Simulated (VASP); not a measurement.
# LaHg (Fm-3m) in VASP: notebook

Runs on LaHg. Level: PBE. Tasks: single point, relaxation of cell and atoms.

All numbers are computed with VASP 6.6.1; they aren't measurements. Logs are shortened: lines on timing, memory, paths and dates and some standing lists are left out, and cuts for length are marked.

**1. The cell of the first run**

Symmetry: Fm-3m, No. 225, cubic system. The conventional cell has a = 6.517 Å, b = 6.517 Å, c = 6.517 Å, α = 90.00°, β = 90.00°, γ = 90.00°. La (site symmetry m-3m) is surrounded by 6 Hg at 3.26 Å. Hg (site symmetry m-3m) is surrounded by 6 La at 3.26 Å.

The cell was built by a generator and needn't be a form met in nature.

**2. Single point, PBE (species swapped into the YAs type (Fm-3m, No. 225))**

INCAR reads:

```
SYSTEM = LaHg
PREC     = Accurate       ! precision mode
ENCUT    = 520            ! plane-wave cutoff, eV
EDIFF    = 1E-7           ! SCF threshold, eV
ISMEAR   = 0              ! smearing method
SIGMA    = 0.1            ! smearing width, eV
LREAL    = .FALSE.        ! projectors in reciprocal space
LASPH    = .TRUE.         ! aspherical terms in the spheres
NELM     = 100            ! most SCF steps
ALGO     = Normal         ! electronic algorithm
ISIF     = 2              ! what is computed and relaxed
LWAVE    = .FALSE.        ! write WAVECAR
LCHARG   = .TRUE.         ! write CHGCAR
GGA      = PE             ! functional
LELF     = .TRUE.         ! ELF
LVHAR    = .TRUE.       
NBANDS   = 18             ! bands
```

KPOINTS reads:

```
regular mesh
0
G
  14 14 14
  0 0 0
```

POSCAR reads:

```
LaHg
1.0
    0.0000000000      3.2585725972      3.2585725972
    3.2585725972      0.0000000000      3.2585725972
    3.2585725972      3.2585725972      0.0000000000
La Hg
1 1
Direct
    0.0000000000      0.0000000000      0.0000000000
    0.5000000000      0.5000000000      0.5000000000
```

Potentials or basis: VASP PAW PBE potentials, release 64 (La, Hg).

Launch:

```bash
> cat potpaw_PBE.64/La/POTCAR potpaw_PBE.64/Hg/POTCAR > POTCAR
> mpirun -np 1 vasp_std > vasp.out
```

OUTCAR:

```text
SYSTEM = LaHg
   PREC = Accurate
   ENCUT = 520
   EDIFF = 1E-7
   ISMEAR = 0
   LREAL = .FALSE.
   LASPH = .TRUE.
   NELM = 100
   ISIF = 2
   GGA = PE

 ion  position               nearest neighbor table
   1  0.000  0.000  0.000-   2 3.26   2 3.26   2 3.26   2 3.26   2 3.26   2 3.26
   2  0.500  0.500  0.500-   1 3.26   1 3.26   1 3.26   1 3.26   1 3.26   1 3.26

  LATTYP: Found a face centered cubic cell.
 ALAT       =     6.5171451944

  Lattice vectors:

 A1 = (   0.0000000000,   3.2585725972,   3.2585725972)
 A2 = (   3.2585725972,   0.0000000000,   3.2585725972)
 A3 = (   3.2585725972,   3.2585725972,   0.0000000000)

Analysis of symmetry for initial positions (statically):
=====================================================================
 Subroutine PRICEL returns:
 Original cell was already a primitive cell.

 Routine SETGRP: Setting up the symmetry group for a
 face centered cubic supercell.

 Subroutine GETGRP returns: Found 48 space group operations
 (whereof 48 operations were pure point group operations)
 out of a pool of 48 trial point group operations.

The static configuration has the point symmetry O_h .

Analysis of symmetry for dynamics (positions and initial velocities):
=====================================================================
 Subroutine PRICEL returns:
 Original cell was already a primitive cell.

 Routine SETGRP: Setting up the symmetry group for a
 face centered cubic supercell.

 Subroutine GETGRP returns: Found 48 space group operations
 (whereof 48 operations were pure point group operations)
 out of a pool of 48 trial point group operations.

The dynamic configuration has the point symmetry O_h .

 Subroutine INISYM returns: Found 48 space group operations
 (whereof 48 operations are pure point group operations),
 and found     1 'primitive' translations

----------------------------------------------------------------------------------------

                                     Primitive cell

  volume of cell :      69.2010

  direct lattice vectors                    reciprocal lattice vectors
     0.000000000  3.258572597  3.258572597    -0.153441418  0.153441418  0.153441418
     3.258572597  0.000000000  3.258572597     0.153441418 -0.153441418  0.153441418
     3.258572597  3.258572597  0.000000000     0.153441418  0.153441418 -0.153441418

  length of vectors
     4.608317561  4.608317561  4.608317561     0.265768332  0.265768332  0.265768332

  position of ions in fractional coordinates (direct lattice)
[... 73 lines left out ...]
   ISPIN  =      1    spin polarized calculation?
   LNONCOLLINEAR =      F non collinear calculations
   LSORBIT =      F    spin-orbit coupling
   LASPH  =      T    aspherical Exc in radial PAW
   ENCUT  =  520.0 eV  38.22 Ry    6.18 a.u.   8.57  8.57  8.57*2*pi/ulx,y,z
   NELM   =    100;   NELMIN=  2; NELMDL= -5     # of ELM steps
   EDIFF  = 0.1E-06   stopping-criterion for ELM
   LREAL  =      F    real-space projection
   EDIFFG = 0.1E-05   stopping-criterion for IOM
   NSW    =      0    number of steps for IOM
   IBRION =     -1    ionic relax: 0-MD 1-quasi-New 2-CG
   NFREE  =      0    steps in history (QN), initial steepest desc. (CG)
   ISIF   =      2    stress and relaxation
   ISYM   =      2    0-nonsym 1-usesym 2-fastsym
   POTIM  = 0.5000    time-step for ionic-motion
   TEBEG  =    0.0;   TEEND  =   0.0 temperature during run
   PSTRESS=    0.0 pullay stress
   NELECT =      23.0000    total number of electrons
   NUPDOWN=      -1.0000    fix difference up-down
   EMIN   =  10.00;   EMAX   =-10.00  energy-range for DOS
   EFERMI =   0.00;   METHOD = LEGACY
   ISMEAR =     0;   SIGMA  =   0.10  broadening in eV -4-tet -1-fermi 0-gaus
   EFERMI_NEDOS =   21; number of points for ismear=-14 and -15
   IALGO  =     38    algorithm
   IMIX   =      4    mixing-type and parameters
     AMIX     =   0.40;   BMIX     =  1.00
     AMIX_MAG =   1.60;   BMIX_MAG =  1.00
  volume/ion in A,a.u.               =      34.60       233.50
  Fermi-wavevector in a.u.,A,eV,Ry     =   1.134001  2.142951 17.496520  1.285958
  Thomas-Fermi vector in A             =   2.270704
   LORBIT       =      0    0 simple, 1 ext, 2 COOP (PROOUT), +10 PAW based schemes
   GGA     = PE    functional components
   LHFCALC =     F    Hartree Fock is set to
   AEXX    =    0.0000 exact exchange contribution
   IVDW    =     0    specifies the selected vdW correction
   LEPSILON=     F    determine dielectric tensor
   LRPA    =     F    only Hartree local field effects (RPA)
 non-spin polarized calculation
 Gauss-broadening in eV      SIGMA  =   0.10
  energy-cutoff  :      520.00
  volume of cell :       69.20
 maximum number of plane-waves:      1892
 NGX is ok and might be reduce to    36
   NGX = 17   NGY = 17   NGZ = 17

 number of electron      23.0000002 magnetization

 Free energy of the ion-electron system (eV)
  ---------------------------------------------------
  ext. energy  EPLUGINS =         0.00000000
  ---------------------------------------------------
  free energy    TOTEN  =        -5.58824110 eV

  energy without entropy =       -5.56240573  energy(sigma->0) =       -5.57532341

 E-fermi :   4.9679     XC(G=0):  -9.4319

 val. band max:        4.9676343901   @ k =   0.5000   0.2857   0.1429
 cond. band min:       4.9748212260   @ k =   0.4286   0.1429   0.0714
 fundamental gap:      0.0071868358
 Fermi energy:         4.9678926139

 k-point     1 :       0.0000    0.0000    0.0000
  band No.  band energies     occupation
      1     -28.3964      2.00000
      2     -11.9570      2.00000
      3     -11.9570      2.00000
      4     -11.9570      2.00000
      5      -2.5874      2.00000
      6      -2.5874      2.00000
[... 481 lines left out ...]
      5      -2.5069      2.00000
      6      -2.4080      2.00000
[... 10 lines left out ...]
     17       6.3841      0.00000
     18       6.4257      0.00000

 [... further k-points ...]
[... 5 lines left out ...]
  --------------------------------------------------------------------------------------
  -------------------------------------------------------------------------------------
  Total       -0.0189846     -0.0189846     -0.0189846      0.0000000      0.0000000     -0.0000000
  in kB       -0.4395410     -0.4395410     -0.4395410      0.0000000      0.0000000     -0.0000000
  external PRESSURE =      -0.4395410 kB  Pullay stress =       0.0000000 kB

 VOLUME and BASIS-vectors are now :
 -----------------------------------------------------------------------------
  energy-cutoff  :      520.00
  volume of cell :       69.20
      direct lattice vectors                 reciprocal lattice vectors
     0.000000000  3.258572597  3.258572597    -0.153441418  0.153441418  0.153441418
     3.258572597  0.000000000  3.258572597     0.153441418 -0.153441418  0.153441418
     3.258572597  3.258572597  0.000000000     0.153441418  0.153441418 -0.153441418

 POSITION                                       TOTAL-FORCE (eV/Angst)
 -----------------------------------------------------------------------------------
      0.00000      0.00000      0.00000        -0.000000      0.000000      0.000000
      3.25857      3.25857      3.25857         0.000000     -0.000000     -0.000000
 -----------------------------------------------------------------------------------
    total drift:                                0.000000      0.000000      0.000000

  FREE ENERGIE OF THE ION-ELECTRON SYSTEM (eV)
  ---------------------------------------------------
  free  energy   TOTEN  =        -5.5882410953 eV

  energy  without entropy=       -5.5624057315  energy(sigma->0) =       -5.57532341
```

OSZICAR:

```text
N       E                     dE             d eps       ncg     rms          rms(c)
DAV:   1     0.209831134531E+03    0.20983E+03   -0.89424E+03  3808   0.167E+03
DAV:   2     0.235084293657E+02   -0.18632E+03   -0.17313E+03  4826   0.251E+02
DAV:   3    -0.409400247166E+01   -0.27602E+02   -0.26480E+02  5128   0.140E+02
DAV:   4    -0.586384006401E+01   -0.17698E+01   -0.17007E+01  7010   0.305E+01
DAV:   5    -0.591210506567E+01   -0.48265E-01   -0.47527E-01  5116   0.413E+00    0.361E+00
DAV:   6    -0.557808301685E+01    0.33402E+00   -0.18628E+00  5944   0.101E+01    0.220E+00
DAV:   7    -0.558146423503E+01   -0.33812E-02   -0.11177E-01  5792   0.257E+00    0.127E+00
DAV:   8    -0.558742728607E+01   -0.59631E-02   -0.50528E-02  5762   0.159E+00    0.265E-01
DAV:   9    -0.558822772342E+01   -0.80044E-03   -0.38341E-03  6472   0.540E-01    0.114E-01
DAV:  10    -0.558826208157E+01   -0.34358E-04   -0.35432E-04  5280   0.165E-01    0.323E-02
DAV:  11    -0.558824377470E+01    0.18307E-04   -0.29557E-05  6448   0.440E-02    0.103E-02
DAV:  12    -0.558824183958E+01    0.19351E-05   -0.19129E-05  5712   0.383E-02    0.582E-03
DAV:  13    -0.558824151246E+01    0.32711E-06   -0.12551E-06  5384   0.126E-02    0.205E-03
DAV:  14    -0.558824112614E+01    0.38633E-06   -0.90784E-07  5824   0.659E-03    0.781E-04
DAV:  15    -0.558824109526E+01    0.30881E-07   -0.86222E-08  3944   0.292E-03
   1 F= -.55882411E+01 E0= -.55753234E+01  d E =-.258354E-01
```

Wall time 2.1 min (1 thread of Intel Xeon Platinum 8375C at 2.90GHz (Ice Lake), shared host); peak memory 0.32 GiB.

Results:

* Free energy: -5.5882 eV
* Pressure: 0.0 GPa
* Band gap on the k mesh: none (metal or under the smearing width)

Levels at points of the mesh, in eV from the Fermi level:
```
           k point  band 8  band 9  band 10  band 11  band 12  band 13  band 14  band 15
(0.00, 0.00, 0.00)   -7.36   -7.36    -6.30     1.03     1.03     1.03     1.15     1.46
(0.50, 0.00, 0.00)   -7.22   -7.22    -4.12    -2.19    -0.19    -0.19     1.24     1.33
(0.50, 0.50, 0.00)   -7.15   -7.15    -5.14    -0.06     0.32     0.99     0.99     1.29
```

Spin-orbit coupling is left out, which matters for the levels of Hg, La.

**3. Relaxation of cell and atoms, PBE (species swapped into the YAs type (Fm-3m, No. 225))**

INCAR reads:

```
SYSTEM = LaHg
PREC     = Accurate       ! precision mode
ENCUT    = 600            ! plane-wave cutoff, eV
EDIFF    = 1E-6           ! SCF threshold, eV
ISMEAR   = 0              ! smearing method
SIGMA    = 0.1            ! smearing width, eV
LREAL    = .FALSE.        ! projectors in reciprocal space
LASPH    = .TRUE.         ! aspherical terms in the spheres
NELM     = 100            ! most SCF steps
ALGO     = Normal         ! electronic algorithm
ISIF     = 3              ! what is computed and relaxed
LWAVE    = .FALSE.        ! write WAVECAR
LCHARG   = .FALSE.        ! write CHGCAR
GGA      = PE             ! functional
IBRION   = 2              ! ionic algorithm
NSW      = 100            ! ionic steps
EDIFFG   = -0.01          ! ionic threshold
```

KPOINTS is that of step 2.

POSCAR reads:

```
LaHg
1.0
    0.0000000000      3.2537000399      3.2537000399
    3.2537000399      0.0000000000      3.2537000399
    3.2537000399      3.2537000399      0.0000000000
La Hg
1 1
Direct
    0.0000000000      0.0000000000      0.0000000000
    0.5000000000      0.5000000000      0.5000000000
```

Potentials or basis: VASP PAW PBE potentials, release 64 (La, Hg).

Launch:

```bash
> cat potpaw_PBE.64/La/POTCAR potpaw_PBE.64/Hg/POTCAR > POTCAR
> mpirun -np 1 vasp_std > vasp.out
```

OUTCAR:

```text
SYSTEM = LaHg
   PREC = Accurate
   ENCUT = 600
   EDIFF = 1E-6
   ISMEAR = 0
   LREAL = .FALSE.
   LASPH = .TRUE.
   NELM = 100
   ISIF = 3
   GGA = PE
   IBRION = 2
   NSW = 100
   EDIFFG = -0.01

 ion  position               nearest neighbor table
   1  0.000  0.000  0.000-   2 3.25   2 3.25   2 3.25   2 3.25   2 3.25   2 3.25
   2  0.500  0.500  0.500-   1 3.25   1 3.25   1 3.25   1 3.25   1 3.25   1 3.25

  LATTYP: Found a face centered cubic cell.
 ALAT       =     6.5074000798

  Lattice vectors:

 A1 = (   0.0000000000,   3.2537000399,   3.2537000399)
 A2 = (   3.2537000399,   0.0000000000,   3.2537000399)
 A3 = (   3.2537000399,   3.2537000399,   0.0000000000)

Analysis of symmetry for initial positions (statically):
=====================================================================
 Subroutine PRICEL returns:
 Original cell was already a primitive cell.

 Routine SETGRP: Setting up the symmetry group for a
 face centered cubic supercell.

 Subroutine GETGRP returns: Found 48 space group operations
 (whereof 48 operations were pure point group operations)
 out of a pool of 48 trial point group operations.

The static configuration has the point symmetry O_h .

Analysis of symmetry for dynamics (positions and initial velocities):
=====================================================================
 Subroutine PRICEL returns:
 Original cell was already a primitive cell.

 Routine SETGRP: Setting up the symmetry group for a
 face centered cubic supercell.

 Subroutine GETGRP returns: Found 48 space group operations
 (whereof 48 operations were pure point group operations)
 out of a pool of 48 trial point group operations.

The dynamic configuration has the point symmetry O_h .

 Subroutine INISYM returns: Found 48 space group operations
 (whereof 48 operations are pure point group operations),
 and found     1 'primitive' translations

[... 135 lines left out ...]

 number of electron      22.9999999 magnetization

 Free energy of the ion-electron system (eV)
  ---------------------------------------------------
  ext. energy  EPLUGINS =         0.00000000
  ---------------------------------------------------
  free energy    TOTEN  =        -5.58851750 eV

  energy without entropy =       -5.56265289  energy(sigma->0) =       -5.57558519

------------------------ aborting loop because EDIFF is reached ----------------------------------------

  FORCE on cell =-STRESS in cart. coord.  units (eV):
  Direction    XX          YY          ZZ          XY          YZ          ZX
  --------------------------------------------------------------------------------------
  -------------------------------------------------------------------------------------
  Total        0.0757300      0.0757300      0.0757300     -0.0000000     -0.0000000     -0.0000000
  in kB        1.7612307      1.7612307      1.7612307     -0.0000000     -0.0000000     -0.0000000
  external PRESSURE =       1.7612307 kB  Pullay stress =       0.0000000 kB
[... 59 lines left out ...]
--------------------------------------- Ionic step        3  -------------------------------------------

 number of electron      22.9999999 magnetization

 Free energy of the ion-electron system (eV)
  ---------------------------------------------------
  ext. energy  EPLUGINS =         0.00000000
  ---------------------------------------------------
  free energy    TOTEN  =        -5.58866812 eV

  energy without entropy =       -5.56282828  energy(sigma->0) =       -5.57574820

 E-fermi :   4.9717     XC(G=0):  -9.4340

 val. band max:        4.9714542325   @ k =   0.5000   0.2857   0.1429
 cond. band min:       4.9785226048   @ k =   0.4286   0.1429   0.0714
 fundamental gap:      0.0070683723
 Fermi energy:         4.9716798824

 k-point     1 :       0.0000    0.0000    0.0000
  band No.  band energies     occupation
      1     -28.3912      2.00000
      2     -11.9510      2.00000
      3     -11.9510      2.00000
      4     -11.9510      2.00000
      5      -2.5853      2.00000
      6      -2.5853      2.00000
      7      -2.3904      2.00000
      8      -2.3904      2.00000
      9      -2.3904      2.00000
     10      -1.3324      2.00000
     11       6.0035      0.00000
     12       6.0035      0.00000
     13       6.0035      0.00000
     14       6.1219      0.00000
[... 401 lines left out ...]
      2     -12.0857      2.00000
      3     -11.9904      2.00000
      4     -11.9874      2.00000
      5      -2.5046      2.00000
      6      -2.4057      2.00000
      7      -2.3975      2.00000
      8      -2.2923      2.00000
      9      -2.2869      2.00000
     10      -0.4192      2.00000
     11       4.4712      2.00000
     12       5.3912      0.00000
     13       5.6989      0.00000
     14       6.0617      0.00000
     15       6.3227      0.00000

 [... further k-points ...]
[... 5 lines left out ...]
  --------------------------------------------------------------------------------------
  -------------------------------------------------------------------------------------
  Total        0.0006372      0.0006372      0.0006372      0.0000000      0.0000000      0.0000000
  in kB        0.0147593      0.0147593      0.0147593      0.0000000      0.0000000      0.0000000
  external PRESSURE =       0.0147593 kB  Pullay stress =       0.0000000 kB
[... 17 lines left out ...]
  FREE ENERGIE OF THE ION-ELECTRON SYSTEM (eV)
  ---------------------------------------------------
  free  energy   TOTEN  =        -5.5886681202 eV

  energy  without entropy=       -5.5628282809  energy(sigma->0) =       -5.57574820

 reached required accuracy - stopping structural energy minimisation
```

OSZICAR:

```text
N       E                     dE             d eps       ncg     rms          rms(c)
DAV:   1     0.220517037230E+03    0.22052E+03   -0.98393E+03  3120   0.223E+03
DAV:   2     0.314618792944E+02   -0.18906E+03   -0.18644E+03  4454   0.288E+02
DAV:   3    -0.403061853562E+01   -0.35492E+02   -0.35036E+02  5182   0.149E+02
DAV:   4    -0.579160155283E+01   -0.17610E+01   -0.17126E+01  5153   0.368E+01
[... 21 lines left out ...]
DAV:   2    -0.558871546708E+01    0.43203E-03   -0.15395E-03  4814   0.513E-01    0.456E-02
DAV:   3    -0.558866786978E+01    0.47597E-04   -0.19957E-04  4513   0.126E-01    0.357E-02
DAV:   4    -0.558866673068E+01    0.11391E-05   -0.19914E-05  5271   0.441E-02    0.737E-03
DAV:   5    -0.558866785443E+01   -0.11237E-05   -0.43916E-06  4143   0.163E-02    0.314E-03
DAV:   6    -0.558866812018E+01   -0.26575E-06   -0.69116E-07  3415   0.118E-02
   3 F= -.55886681E+01 E0= -.55757482E+01  d E =-.150622E-03
```

It took 4.5 min on 1 thread of Intel Xeon Platinum 8375C at 2.90GHz (Ice Lake), shared host; peak memory 0.39 GiB.

What came out:

```yaml
Free_energy: -5.5887 eV
Relaxed_volume: 34.58 Å³/atom
Relaxed_cell: a = 4.608 Å, b = 4.608 Å, c = 4.608 Å, α = 60.00°, β = 60.00°, γ = 60.00°
Space_group_after_relaxing_to_0.05_Å: Fm-3m (No. 225)
Energy_gained_by_relaxing: 0.1 meV/atom
Ionic_steps: 3
Pressure_after_relaxing: 0.0 GPa
Band_gap_on_the_k_mesh: none (metal or under the smearing width)
```

Step by step:
```tsv
step	energy change (eV)	largest force (eV/Å)	pressure (GPa)	volume (Å³)
1	0.0000	0.0000	0.18	68.89
2	-0.0001	0.0000	-0.07	69.27
3	-0.0002	0.0000	0.00	69.17
```

Final structure:
```
La Hg
1.0
     0.00000    3.25803    3.25803
     3.25803    0.00000    3.25803
     3.25803    3.25803    0.00000
La Hg
1 1
Direct
  0.00000 0.00000 0.00000
  0.50000 0.50000 0.50000
```

The run has no spin-orbit coupling, so splittings on Hg, La are missing.
